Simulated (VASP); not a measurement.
# Li2MgH4 (I4/mmm) in VASP: notebook

Li2MgH4 is run at these levels: PBE; tasks: single point, relaxation of cell and atoms.

Everything below comes from runs of VASP 6.6.1. Logs are shortened: lines on timing, memory, paths and dates and some standing lists are left out, and cuts for length are marked.

### 1 The cell of the first run

It takes space group I4/mmm (No. 139, tetragonal). The conventional cell has a = 3.478 Å, b = 3.478 Å, c = 10.170 Å, α = 90.00°, β = 90.00°, γ = 90.00°. Within 2.5 Å of Li (site symmetry 4mm) lie 4 H at 1.85 Å. Mg (site symmetry 4/mmm) has 8 H at 2.13 Å within 2.8 Å. H (site symmetry 2mm) has 2 Li at 1.85 Å and 2 Mg at 2.13 Å and 5 H at 2.45 to 2.46 Å within 2.5 Å.

### 2 Single point, PBE

Contents of INCAR:

```
SYSTEM = Li2MgH4
PREC     = Accurate       ! precision mode
ENCUT    = 520            ! plane-wave cutoff, eV
EDIFF    = 1E-7           ! SCF threshold, eV
ISMEAR   = 0              ! smearing method
SIGMA    = 0.1            ! smearing width, eV
LREAL    = .False.        ! projectors in reciprocal space
LASPH    = .True.         ! aspherical terms in the spheres
NELM     = 100            ! most SCF steps
ALGO     = Normal         ! electronic algorithm
ISIF     = 2              ! what is computed and relaxed
LWAVE    = .False.        ! write WAVECAR
LCHARG   = .False.        ! write CHGCAR
GGA      = PE             ! functional
NBANDS   = 15             ! bands
```

Contents of KPOINTS:

```
regular mesh
0
Gamma
  16 16 16
  0 0 0
```

Contents of POSCAR:

```
Li2MgH4
1.0
   -1.7389480100      1.7389480100      5.0850089741
    1.7389480100     -1.7389480100      5.0850089741
    1.7389480100      1.7389480100     -5.0850089741
Li Mg H
2 1 4
Direct
    0.1827114437      0.1827114437      0.0000000000
    0.8172885563      0.8172885563      0.0000000000
    0.5000000000      0.5000000000      0.0000000000
    0.8797747479      0.3797747479      0.5000000000
    0.3797747479      0.8797747479      0.5000000000
    0.1202252521      0.6202252521      0.5000000000
    0.6202252521      0.1202252521      0.5000000000
```

Potentials or basis: VASP PAW PBE potentials, release 64 (Li_sv, Mg, H).

Started as:

```console
$ cat potpaw_PBE.64/Li_sv/POTCAR potpaw_PBE.64/Mg/POTCAR potpaw_PBE.64/H/POTCAR > POTCAR
$ mpirun -np 1 vasp_std > vasp.out
```

OUTCAR:

```text
SYSTEM = Li2MgH4
   PREC = Accurate
   ENCUT = 520
   EDIFF = 1E-7
   ISMEAR = 0
   LREAL = .False.
   LASPH = .True.
   NELM = 100
   ISIF = 2
   GGA = PE

 ion  position               nearest neighbor table
   1  0.183  0.183  0.000-   3 3.08   3 3.08   3 3.08   3 3.08
   2  0.817  0.817  0.000-   3 3.08   3 3.08   3 3.08   3 3.08
   3  0.500  0.500  0.000-   6 2.13   7 2.13   4 2.13   5 2.13   6 2.13   7 2.13   5 2.13   4 2.13
                             1 3.08   2 3.08   1 3.08   2 3.08   1 3.08   2 3.08   1 3.08   2 3.08
   4  0.880  0.380  0.500-   3 2.13   3 2.13
   5  0.380  0.880  0.500-   3 2.13   3 2.13
   6  0.120  0.620  0.500-   3 2.13   3 2.13
   7  0.620  0.120  0.500-   3 2.13   3 2.13

  LATTYP: Found a body centered tetragonal cell.
 ALAT       =     3.4778960200
 C/A-ratio  =     2.9241868905

  Lattice vectors:

 A1 = (  -1.7389480100,   1.7389480100,   5.0850089741)
 A2 = (   1.7389480100,  -1.7389480100,   5.0850089741)
 A3 = (   1.7389480100,   1.7389480100,  -5.0850089741)

Analysis of symmetry for initial positions (statically):
=====================================================================
 Subroutine PRICEL returns:
 Original cell was already a primitive cell.

 Routine SETGRP: Setting up the symmetry group for a
 body centered tetragonal supercell.

 Subroutine GETGRP returns: Found 16 space group operations
 (whereof 16 operations were pure point group operations)
 out of a pool of 16 trial point group operations.

The static configuration has the point symmetry D_4h.

Analysis of symmetry for dynamics (positions and initial velocities):
=====================================================================
 Subroutine PRICEL returns:
 Original cell was already a primitive cell.

 Routine SETGRP: Setting up the symmetry group for a
 body centered tetragonal supercell.

 Subroutine GETGRP returns: Found 16 space group operations
 (whereof 16 operations were pure point group operations)
 out of a pool of 16 trial point group operations.

The dynamic configuration has the point symmetry D_4h.

 Subroutine INISYM returns: Found 16 space group operations
 (whereof 16 operations are pure point group operations),
 and found     1 'primitive' translations

----------------------------------------------------------------------------------------

                                     Primitive cell

  volume of cell :      61.5071

  direct lattice vectors                    reciprocal lattice vectors
    -1.738948010  1.738948010  5.085008974     0.000000000  0.287530160  0.098328243
     1.738948010 -1.738948010  5.085008974     0.287530160  0.000000000  0.098328243
     1.738948010  1.738948010 -5.085008974     0.287530160  0.287530160  0.000000000

  length of vectors
     5.648468521  5.648468521  5.648468521     0.303878325  0.303878325  0.406629052

  position of ions in fractional coordinates (direct lattice)
     0.182711444  0.182711444  0.000000000
     0.817288556  0.817288556  0.000000000
     0.500000000  0.500000000  0.000000000
     0.879774748  0.379774748  0.500000000
     0.379774748  0.879774748  0.500000000
     0.120225252  0.620225252  0.500000000
     0.620225252  0.120225252  0.500000000

  ion indices of the primitive-cell ions
   primitive index   ion index
                 1           1
                 2           2
                 3           3
                 4           4
                 5           5
                 6           6
                 7           7

----------------------------------------------------------------------------------------

 KPOINTS: regular mesh

Automatic generation of k-mesh.
 Grid dimensions read from file:
 generate k-points for:   16   16   16

 Generating k-lattice:

  Cartesian coordinates                     Fractional coordinates (reciprocal lattice)
     0.000000000  0.017970635  0.006145515     0.062500000 -0.000000000  0.000000000
     0.017970635  0.000000000  0.006145515    -0.000000000  0.062500000  0.000000000
     0.017970635  0.017970635  0.000000000     0.000000000  0.000000000  0.062500000

  Length of vectors
     0.018992395  0.018992395  0.025414316

  Shift w.r.t. Gamma in fractional coordinates (k-lattice)
     0.000000000  0.000000000  0.000000000

 Subroutine IBZKPT returns following result:
 ===========================================

 Found    349 irreducible k-points:

 Following reciprocal coordinates:
            Coordinates               Weight
  0.000000  0.000000  0.000000      1.000000
  0.062500  0.000000  0.000000      8.000000
  0.125000  0.000000  0.000000      8.000000
  0.187500 -0.000000  0.000000      8.000000
  0.250000  0.000000  0.000000      8.000000
  0.312500  0.000000  0.000000      8.000000
[... 16 lines left out ...]
 -0.125000  0.062500  0.000000     16.000000
 -0.062500  0.062500  0.000000      4.000000
 [... further k-points ...]
   k-points           NKPTS =    349   k-points in BZ     NKDIM =    349   number of bands    NBANDS=     15
   number of dos      NEDOS =    301   number of ions     NIONS =      7
   total plane-waves  NPLWV =  74088
   dimension x,y,z NGX =    42 NGY =   42 NGZ =   42
   dimension x,y,z NGXF=    84 NGYF=   84 NGZF=   84
   ions per type =               2   1   4
   NGX,Y,Z   is equivalent  to a cutoff of  12.36, 12.36, 12.36 a.u.
   NGXF,Y,Z  is equivalent  to a cutoff of  24.72, 24.72, 24.72 a.u.
 SYSTEM =  Li2MgH4
   PREC   = accura    normal or accurate (medium, high low for compatibility)
   ISTART =      0    job   : 0-new  1-cont  2-samecut
   ICHARG =      2    charge: 1-file 2-atom 10-const
   ISPIN  =      1    spin polarized calculation?
   LNONCOLLINEAR =      F non collinear calculations
   LSORBIT =      F    spin-orbit coupling
   LASPH  =      T    aspherical Exc in radial PAW
   ENCUT  =  520.0 eV  38.22 Ry    6.18 a.u.  10.50 10.50 10.50*2*pi/ulx,y,z
   NELM   =    100;   NELMIN=  2; NELMDL= -5     # of ELM steps
   EDIFF  = 0.1E-06   stopping-criterion for ELM
   LREAL  =      F    real-space projection
   EDIFFG = 0.1E-05   stopping-criterion for IOM
   NSW    =      0    number of steps for IOM
   IBRION =     -1    ionic relax: 0-MD 1-quasi-New 2-CG
   NFREE  =      0    steps in history (QN), initial steepest desc. (CG)
   ISIF   =      2    stress and relaxation
   ISYM   =      2    0-nonsym 1-usesym 2-fastsym
   POTIM  = 0.5000    time-step for ionic-motion
   TEBEG  =    0.0;   TEEND  =   0.0 temperature during run
   PSTRESS=    0.0 pullay stress
   NELECT =      12.0000    total number of electrons
   NUPDOWN=      -1.0000    fix difference up-down
   EMIN   =  10.00;   EMAX   =-10.00  energy-range for DOS
   EFERMI =   0.00;   METHOD = LEGACY
   ISMEAR =     0;   SIGMA  =   0.10  broadening in eV -4-tet -1-fermi 0-gaus
   EFERMI_NEDOS =   21; number of points for ismear=-14 and -15
   IALGO  =     38    algorithm
   IMIX   =      4    mixing-type and parameters
     AMIX     =   0.40;   BMIX     =  1.00
     AMIX_MAG =   1.60;   BMIX_MAG =  1.00
  volume/ion in A,a.u.               =       8.79        59.30
  Fermi-wavevector in a.u.,A,eV,Ry     =   0.949497  1.794289 12.266259  0.901545
  Thomas-Fermi vector in A             =   2.077785
   LORBIT       =      0    0 simple, 1 ext, 2 COOP (PROOUT), +10 PAW based schemes
   GGA     = PE    functional components
   LHFCALC =     F    Hartree Fock is set to
   AEXX    =    0.0000 exact exchange contribution
   IVDW    =     0    specifies the selected vdW correction
   LEPSILON=     F    determine dielectric tensor
   LRPA    =     F    only Hartree local field effects (RPA)
 non-spin polarized calculation
 Gauss-broadening in eV      SIGMA  =   0.10
  energy-cutoff  :      520.00
  volume of cell :       61.51
 maximum number of plane-waves:      1691
   NGX = 21   NGY = 21   NGZ = 21

 number of electron      12.0000002 magnetization

 Free energy of the ion-electron system (eV)
  ---------------------------------------------------
  ext. energy  EPLUGINS =         0.00000000
  ---------------------------------------------------
  free energy    TOTEN  =       -20.00046206 eV

  energy without entropy =      -19.99859715  energy(sigma->0) =      -19.99952960

 E-fermi :   2.4438     XC(G=0):  -8.5445

 val. band max:        2.4025271913   @ k =   0.1250   0.0625   0.0000
 cond. band min:       2.4582848156   @ k =  -0.1250  -0.1250   0.0625
 fundamental gap:      0.0557576243
 Fermi energy:         2.4438029185

 k-point     1 :       0.0000    0.0000    0.0000
  band No.  band energies     occupation
      1     -44.1248      2.00000
      2     -44.0935      2.00000
      3      -6.2170      2.00000
      4      -2.8725      2.00000
      5       1.2145      2.00000
      6       1.9191      2.00000
      7       2.0052      2.00000
      8       7.2216      0.00000
      9       7.2216      0.00000
     10       7.7204      0.00000
     11       7.7204      0.00000
     12      11.3300      0.00000
     13      12.6870      0.00000
     14      13.2677      0.00000
     15      15.8309      0.00000

 k-point     2 :       0.0625    0.0000    0.0000
  band No.  band energies     occupation
      1     -44.1245      2.00000
      2     -44.0938      2.00000
      3      -6.1750      2.00000
      4      -2.8542      2.00000
      5       1.0776      2.00000
      6       1.7871      2.00000
      7       2.0664      2.00000
      8       7.2239      0.00000
      9       7.2894      0.00000
     10       7.7663      0.00000
     11       7.8180      0.00000
     12      11.5085      0.00000
     13      12.6911      0.00000
     14      13.2651      0.00000
     15      15.2601      0.00000
[... 365 lines left out ...]
      3      -6.0230      2.00000
      4      -2.7207      2.00000
      5       0.6535      2.00000
      6       1.2846      2.00000
      7       2.2091      1.99910
      8       6.9833      0.00000
      9       7.2913      0.00000
     10       8.0458      0.00000
     11       8.5341      0.00000
     12      11.7718      0.00000
     13      12.8782      0.00000
     14      13.3058      0.00000
     15      14.4737      0.00000

 k-point    24 :      -0.0625    0.0625    0.0000
  band No.  band energies     occupation
      1     -44.1241      2.00000
      2     -44.0940      2.00000
      3      -6.1408      2.00000
      4      -2.8054      2.00000
      5       0.9881      2.00000
      6       1.6297      2.00000
      7       2.0735      2.00000
      8       7.1221      0.00000
      9       7.3955      0.00000
     10       7.6489      0.00000
     11       8.1134      0.00000
     12      11.6222      0.00000
     13      12.7970      0.00000
     14      13.2434      0.00000
     15      15.1848      0.00000

 [... further k-points ...]
[... 5 lines left out ...]
  --------------------------------------------------------------------------------------
  -------------------------------------------------------------------------------------
  Total       -0.0970543     -0.0970543     -0.0866758      0.0000000      0.0000000      0.0000000
  in kB       -2.5281349     -2.5281349     -2.2577891      0.0000000      0.0000000      0.0000000
  external PRESSURE =      -2.4380196 kB  Pullay stress =       0.0000000 kB

 VOLUME and BASIS-vectors are now :
 -----------------------------------------------------------------------------
  energy-cutoff  :      520.00
  volume of cell :       61.51
      direct lattice vectors                 reciprocal lattice vectors
    -1.738948010  1.738948010  5.085008974     0.000000000  0.287530160  0.098328243
     1.738948010 -1.738948010  5.085008974     0.287530160  0.000000000  0.098328243
     1.738948010  1.738948010 -5.085008974     0.287530160  0.287530160  0.000000000

 POSITION                                       TOTAL-FORCE (eV/Angst)
 -----------------------------------------------------------------------------------
      0.00000      0.00000      1.85818         0.000000      0.000000     -0.003218
      0.00000      0.00000      8.31184        -0.000000     -0.000000      0.003218
      0.00000      0.00000      5.08501        -0.000000     -0.000000     -0.000000
      0.00000      1.73895      3.86232        -0.000000      0.000000      0.002232
      1.73895      0.00000      3.86232         0.000000     -0.000000      0.002232
      1.73895      0.00000      1.22269         0.000000     -0.000000     -0.002232
      0.00000      1.73895      1.22269        -0.000000      0.000000     -0.002232
 -----------------------------------------------------------------------------------
    total drift:                               -0.000000      0.000000     -0.000000

  FREE ENERGIE OF THE ION-ELECTRON SYSTEM (eV)
  ---------------------------------------------------
  free  energy   TOTEN  =       -20.0004620552 eV

  energy  without entropy=      -19.9985971543  energy(sigma->0) =      -19.99952960
```

Run time: 10 min. Hardware: 1 thread of Intel Xeon 6975P-C (Granite Rapids), shared host; peak memory 0.49 GiB.

Results:

- Free energy: -20.0005 eV
- Largest force: 0.003 eV/Å
- Band gap on the k mesh: zero (band 6 reaches 3.04 eV, above the bottom of band 7 at 2.01 eV)

Forces in eV/Å, atoms in the order of the input:
```
Li   0.000  0.000 -0.003
Li   0.000  0.000  0.003
Mg   0.000  0.000  0.000
H    0.000  0.000  0.002
H    0.000  0.000  0.002
H    0.000  0.000 -0.002
H    0.000  0.000 -0.002
```

Levels at points of the mesh, in eV from the Fermi level:
| k point | band 4 | band 5 | band 6 | band 7 | band 8 | band 9 |
| --- | --- | --- | --- | --- | --- | --- |
| (0.00, 0.00, 0.00) | -5.32 | -1.23 | -0.52 | -0.44 | 4.78 | 4.78 |
| (0.50, 0.00, 0.00) | -5.71 | -4.28 | -3.36 | 3.28 | 3.80 | 5.93 |
| (0.50, 0.50, 0.00) | -4.47 | -4.22 | -2.51 | 0.05 | 1.43 | 1.86 |
| (0.50, 0.50, 0.50) | -6.80 | -1.91 | 0.59 | 3.45 | 3.69 | 3.69 |

Caveat: the cutoff is under 1.25 times the usual one of these potentials, so pressure, stress and relaxed cells hold a basis-set (Pulay) error.

(Continued in part 2 of 2.)
